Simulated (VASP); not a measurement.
Data:

```
CELL_PARAMETERS angstrom
      3.78954     0.00000     0.00000
      0.00000     3.78954     0.00000
      0.00000     0.00000    10.92821
ATOMIC_POSITIONS crystal
  Zn 0.00000 0.00000 0.00000
  Zn 0.50000 0.50000 0.50000
  Cl 0.00000 0.50000 0.12500
  Cl 0.00000 0.50000 0.62500
  Cl 0.50000 0.00000 0.37500
  Cl 0.50000 0.00000 0.87500
```

The numbers are results of LDA (Ceperley-Alder, Perdew-Zunger), VASP's LDA PAW potentials (set 64) (plane waves; VASP 6.6.1), not measurements. Settings: 300 eV cut-off, 9×9×3 Γ-centred mesh, Fermi-Dirac smearing of 0.10 eV, potentials Zn Cl.

At this cut-off the stress carries a Pulay error, which pulls relaxed volumes low.

**Question.** Give the stress tensor in GPa (positive for a compressed cell).

**Answer.** 
```
-5.64   0.00   0.00
 0.00  -5.64   0.00
 0.00   0.00  -5.06
```
The pressure is its mean diagonal, -5.45 GPa.

The structure comes from a measured ZnCl2 entry (P4_2/nmc) of the Crystallography Open Database, whose conditions weren't checked. The cell was not relaxed at this level.
